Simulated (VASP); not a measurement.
Calculation: PBE GGA, VASP's PBE PAW potentials (set 64) (plane waves; VASP).

A VASP calculation is set up with these files.

### KPOINTS
```
K-points
0
G
  5 6 1
```

INCAR:
```
SYSTEM = Mo16
PREC = Normal
ENCUT = 400
EDIFF = 1E-6
NELM = 100
ALGO = Normal
LREAL = .FALSE.
LASPH = .TRUE.
ISMEAR = 1
SIGMA = 0.1
GGA = PE
LMAXMIX = 4
LWAVE = .FALSE.
LCHARG = .FALSE.
NELMIN = 4
LDIPOL = .TRUE.
IDIPOL = 3
DIPOL = 0.5 0.5 0.5
LVHAR = .TRUE.
LORBIT = 11
```

**POSCAR**
```
Mo16
1
    6.3028336772     0.0000000000     0.0000000000
    3.1514168386     4.4567767125     0.0000000000
    0.0000000000     0.0000000000    20.6914616290
Mo
16
Direct
  0.7500000000   0.5000000000   0.3426604534
  0.2500000000   0.5000000000   0.3426604534
  0.7500000000   0.0000000000   0.3426604534
  0.2500000000   0.0000000000   0.3426604534
  0.0000000000   1.0000000000   0.4453785299
  0.5000000000   1.0000000000   0.4453785299
  1.0000000000   0.5000000000   0.4453785299
  0.5000000000   0.5000000000   0.4453785299
  0.7500000000   0.5000000000   0.5546214701
  0.2500000000   0.5000000000   0.5546214701
  0.7500000000   0.0000000000   0.5546214701
  0.2500000000   0.0000000000   0.5546214701
  0.0000000000   1.0000000000   0.6573395466
  0.5000000000   0.0000000000   0.6573395466
  0.0000000000   0.5000000000   0.6573395466
  0.5000000000   0.5000000000   0.6573395466
```

POTCAR, in this order: Mo (PBE.64 set). Program: vasp_std. Read from the step before: WAVECAR.

The run wrote:

OUTCAR:
```
 ion  position               nearest neighbor table
   1  0.750  0.500  0.343-   7 2.65   8 2.65   3 2.73   3 2.73   4 2.73   4 2.73   5 3.08   6 3.08
                             2 3.15   2 3.15
   2  0.250  0.500  0.343-   7 2.65   8 2.65   4 2.73   3 2.73   4 2.73   3 2.73   6 3.08   5 3.08
                             1 3.15   1 3.15
   3  0.750  0.000  0.343-   5 2.65   6 2.65   1 2.73   1 2.73   2 2.73   2 2.73   7 3.08   8 3.08
                             4 3.15   4 3.15
   4  0.250  0.000  0.343-   5 2.65   6 2.65   2 2.73   1 2.73   2 2.73   1 2.73   8 3.08   7 3.08
                             3 3.15   3 3.15
   5  0.000  0.000  0.445-   3 2.65   4 2.65   7 2.73   7 2.73   8 2.73   8 2.73  12 2.76  11 2.76
                             2 3.08   1 3.08   6 3.15   6 3.15   9 3.17  10 3.17
   6  0.500  0.000  0.445-   3 2.65   4 2.65   8 2.73   7 2.73   8 2.73   7 2.73  12 2.76  11 2.76
                             1 3.08   2 3.08   5 3.15   5 3.15  10 3.17   9 3.17
   7  0.000  0.500  0.445-   1 2.65   2 2.65   5 2.73   5 2.73   6 2.73   6 2.73  10 2.76   9 2.76
                             4 3.08   3 3.08   8 3.15   8 3.15  11 3.17  12 3.17
   8  0.500  0.500  0.445-   1 2.65   2 2.65   6 2.73   5 2.73   6 2.73   5 2.73  10 2.76   9 2.76
                             3 3.08   4 3.08   7 3.15   7 3.15  12 3.17  11 3.17
   9  0.750  0.500  0.555-  15 2.65  16 2.65  11 2.73  11 2.73  12 2.73  12 2.73   7 2.76   8 2.76
                            13 3.08  14 3.08  10 3.15  10 3.15   5 3.17   6 3.17
  10  0.250  0.500  0.555-  15 2.65  16 2.65  12 2.73  11 2.73  12 2.73  11 2.73   7 2.76   8 2.76
                            14 3.08  13 3.08   9 3.15   9 3.15   6 3.17   5 3.17
  11  0.750  0.000  0.555-  13 2.65  14 2.65   9 2.73   9 2.73  10 2.73  10 2.73   5 2.76   6 2.76
                            15 3.08  16 3.08  12 3.15  12 3.15   7 3.17   8 3.17
  12  0.250  0.000  0.555-  13 2.65  14 2.65  10 2.73   9 2.73  10 2.73   9 2.73   5 2.76   6 2.76
                            16 3.08  15 3.08  11 3.15  11 3.15   8 3.17   7 3.17
...
```

**OSZICAR**
```
       N       E                     dE             d eps       ncg     rms          rms(c)
DAV:   1    -0.165270416870E+03   -0.16527E+03   -0.16464E-04  2902   0.348E-02    0.234E-02
DAV:   2    -0.165270469302E+03   -0.52433E-04   -0.98538E-04  2871   0.940E-02    0.438E-02
DAV:   3    -0.165270398185E+03    0.71117E-04   -0.44954E-04  3086   0.653E-02    0.546E-03
DAV:   4    -0.165270399918E+03   -0.17326E-05   -0.17875E-05  2672   0.131E-02    0.998E-04
DAV:   5    -0.165270399974E+03   -0.56561E-07   -0.83963E-07  1355   0.256E-03
   1 F= -.16527040E+03 E0= -.16527225E+03  d E =0.555351E-02
```

File OUTCAR:
```
------------------------ aborting loop because EDIFF is reached ----------------------------------------
  FORCE on cell =-STRESS in cart. coord.  units (eV):
  Direction    XX          YY          ZZ          XY          YZ          ZX
  --------------------------------------------------------------------------------------
  Total      -12.5985113    -10.7282117      0.0267592      0.0000000      0.0000000      0.0000000
  in kB      -34.7281716    -29.5726352      0.0737626      0.0000000      0.0000000      0.0000000
  external PRESSURE =     -21.4090147 kB  Pullay stress =       0.0000000 kB
  volume of cell :      581.23
      direct lattice vectors                 reciprocal lattice vectors
     6.302833677  0.000000000  0.000000000     0.158658796 -0.112188703  0.000000000
     3.151416839  4.456776712  0.000000000     0.000000000  0.224377406  0.000000000
     0.000000000  0.000000000 20.691461629     0.000000000  0.000000000  0.048329114
 POSITION                                       TOTAL-FORCE (eV/Angst)
 -----------------------------------------------------------------------------------
      6.30283      2.22839      7.09015         0.000000      0.000000     -0.013214
      3.15142      2.22839      7.09015        -0.000000      0.000000     -0.013214
      4.72713      0.00000      7.09015        -0.000000     -0.000000     -0.013214
      1.57571      0.00000      7.09015         0.000000      0.000000     -0.013214
      0.00000      0.00000      9.21553         0.000000     -0.000000      0.021689
      3.15142      0.00000      9.21553         0.000000     -0.000000      0.021689
      1.57571      2.22839      9.21553        -0.000000     -0.000000      0.021689
      4.72713      2.22839      9.21553        -0.000000      0.000000      0.021689
      6.30283      2.22839     11.47593         0.000000      0.000000     -0.021689
      3.15142      2.22839     11.47593         0.000000      0.000000     -0.021689
      4.72713      0.00000     11.47593        -0.000000     -0.000000     -0.021689
      1.57571      0.00000     11.47593        -0.000000     -0.000000     -0.021689
      0.00000      0.00000     13.60132        -0.000000      0.000000      0.013214
      3.15142      0.00000     13.60132        -0.000000     -0.000000      0.013214
      1.57571      2.22839     13.60132         0.000000      0.000000      0.013214
      4.72713      2.22839     13.60132         0.000000      0.000000      0.013214
 -----------------------------------------------------------------------------------
    total drift:                                0.000000      0.000000     -0.000000
  FREE ENERGIE OF THE ION-ELECTRON SYSTEM (eV)
  ---------------------------------------------------
  free  energy   TOTEN  =      -165.2703999743 eV

  energy  without entropy=     -165.2759534799  energy(sigma->0) =     -165.27225114

 total charge

# of ion       s       p       d       tot
------------------------------------------
    1        0.513   0.414   4.288   5.216
    2        0.513   0.414   4.288   5.216
    3        0.513   0.414   4.288   5.216
    4        0.513   0.414   4.288   5.216
    5        0.528   0.560   4.342   5.429
    6        0.528   0.560   4.342   5.429
    7        0.528   0.560   4.342   5.429
    8        0.528   0.560   4.342   5.429
    9        0.528   0.560   4.342   5.429
   10        0.528   0.560   4.342   5.429
   11        0.528   0.560   4.342   5.429
   12        0.528   0.560   4.342   5.429
   13        0.513   0.414   4.288   5.216
   14        0.513   0.414   4.288   5.216
   15        0.513   0.414   4.288   5.216
   16        0.513   0.414   4.288   5.216
--------------------------------------------------
tot          8.326   7.793  69.041  85.160
```
(Selected blocks of OUTCAR.)

OUTCAR:
```
 val. band max:        0.4488336624   @ k =   0.2000   0.0000   0.0000

 cond. band min:       0.4589689019   @ k =   0.0000   0.1667   0.0000


 Fermi energy:         0.4540687269

 k-point     1 :       0.0000    0.0000    0.0000
  band No.  band energies     occupation
      1      -6.3697      2.00000
      2      -5.1654      2.00000
      3      -4.8583      2.00000
      4      -4.7335      2.00000
      5      -4.7217      2.00000
      6      -4.6513      2.00000
      7      -4.6120      2.00000
      8      -4.6120      2.00000
      9      -4.6120      2.00000
     10      -4.6120      2.00000
     11      -4.4163      2.00000
     12      -3.9512      2.00000
     13      -3.7144      2.00000
     14      -3.6413      2.00000
     15      -3.6413      2.00000
     16      -3.6413      2.00000
     17      -3.6413      2.00000
     18      -3.5359      2.00000
     19      -2.9418      2.00000
     20      -2.8265      2.00000
     21      -2.8265      2.00000
     22      -2.8265      2.00000
     23      -2.8265      2.00000
     24      -2.6745      2.00000
     25      -2.3897      2.00000
     26      -2.3199      2.00000
     27      -2.3199      2.00000
     28      -2.3199      2.00000
     29      -2.3199      2.00000
     30      -1.4446      2.00000
     31      -1.4407      2.00000
     32      -1.2722      2.00000
     33      -1.0619      2.00000
     34      -1.0517      2.00000
     35      -0.8839      2.00000
     36      -0.7884      2.00000
     37      -0.7025      2.00000
     38      -0.5120      2.00000
     39      -0.5120      2.00000
     40      -0.5120      2.00000
     41      -0.5120      2.00000
     42       0.5675     -0.06810
     43       0.6654     -0.01091
     44       0.9938     -0.00000
     45       1.1110     -0.00000
     46       1.3694     -0.00000
     47       1.4028     -0.00000
     48       1.4028     -0.00000
     49       1.4028     -0.00000
     50       1.4028     -0.00000
     51       1.4423     -0.00000
...
```

The cell is a thin slab with vacuum, built from Mo (bcc): (110) face.
